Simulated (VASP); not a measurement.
Level of theory: LDA (Ceperley-Alder, Perdew-Zunger), VASP's LDA PAW potentials (set 64) (plane waves; VASP 6.6.1).

The input files of a VASP run:

INCAR:
```
ALGO=Normal
EDIFF=1E-6
EDIFFG=-0.02
ENCUT=400
IBRION=2
ISIF=3
ISMEAR=0
LASPH=.TRUE.
LCHARG=.FALSE.
LMAXMIX=4
LREAL=.FALSE.
LWAVE=.FALSE.
NELM=100
NSW=60
PREC=Accurate
SIGMA=0.05
SYSTEM=Mg2Ge
```

**KPOINTS**
```
Automatic mesh
0
Gamma
6 6 6
0 0 0
```

File POSCAR:
```
Mg2Ge
1.0
  0.0000000000   3.1327209259   3.1327209259
  3.1327209259   0.0000000000   3.1327209259
  3.1327209259   3.1327209259   0.0000000000
Mg Ge
2 1
direct
  0.7500000000   0.7500000000   0.7500000000
  0.2500000000   0.2500000000   0.2500000000
  0.0000000000   0.0000000000   0.0000000000
```

POTCAR, in this order: Mg Ge_d (LDA.64 set). Program: vasp_std.

### Question
Predict the energy per atom (σ→0), band gap (on the k-mesh).

### Answer

```
Item                               Value
------------------------  --------------
energy per atom (σ→0)     -3.290 eV/atom
band gap (on the k-mesh)         0.08 eV
```

**OSZICAR**
```
...
DAV:   6    -0.997616968422E+01    0.48116E+00   -0.66127E-01   526   0.454E+00    0.179E+00
DAV:   7    -0.987248342764E+01    0.10369E+00   -0.30816E-01   501   0.375E+00    0.535E-01
DAV:   8    -0.986945497492E+01    0.30285E-02   -0.16919E-02   516   0.220E+00    0.119E-01
DAV:   9    -0.986909940798E+01    0.35557E-03   -0.13802E-03   506   0.690E-01    0.292E-02
DAV:  10    -0.986908237768E+01    0.17030E-04   -0.11138E-04   496   0.936E-02    0.746E-03
DAV:  11    -0.986908354545E+01   -0.11678E-05   -0.94477E-06   496   0.395E-02    0.517E-03
DAV:  12    -0.986908264433E+01    0.90112E-06   -0.32776E-06   496   0.182E-02
   1 F= -.98690826E+01 E0= -.98688832E+01  d E =-.986908E+01
```

The structure comes from a computed database's Mg2Ge entry (Fm-3m); how it stands against other phases isn't given here. It was relaxed first. The start is the result of an earlier pass.
